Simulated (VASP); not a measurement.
```
MnAs
1.0
    3.57352     0.00000     0.00000
   -1.78676     3.09476     0.00000
    0.00000     0.00000     5.30560
Mn As
2 2
Direct
  0.00000   0.00000   0.00000
  0.00000   0.00000   0.50000
  0.33333   0.66667   0.25000
  0.66667   0.33333   0.75000
```
Starting moments (μB, in the order of the record's atoms Mn Mn As As): 2.4 2.4 -0.1 -0.1.

The numbers are results of PBEsol GGA, VASP's PBE PAW potentials (set 64) (plane waves; VASP 6.6.1), not measurements. Numerical set-up: 400 eV cut-off, 11×11×7 Γ-centred mesh, tetrahedra with Blöchl corrections, potentials Mn_pv As.

The cores are frozen, which limits the accuracy of field gradients.

**Question.** Give the principal components of the electric field gradient (V/Å²) and the asymmetry η at each nucleus.

**Answer.** 
| atom | Vxx | Vyy | Vzz | η |
|---|---|---|---|---|
| Mn1 | 22.9 | 22.9 | -45.8 | 0.00 |
| Mn2 | 22.9 | 22.9 | -45.8 | 0.00 |
| As3 | -15.1 | -15.1 | 30.1 | 0.00 |
| As4 | -15.1 | -15.1 | 30.1 | 0.00 |

The structure was generated: MnAs was put into the NiAs type type (P6_3/mmc), which need not be its known phase. It was relaxed first, which changed the volume by -30 %.
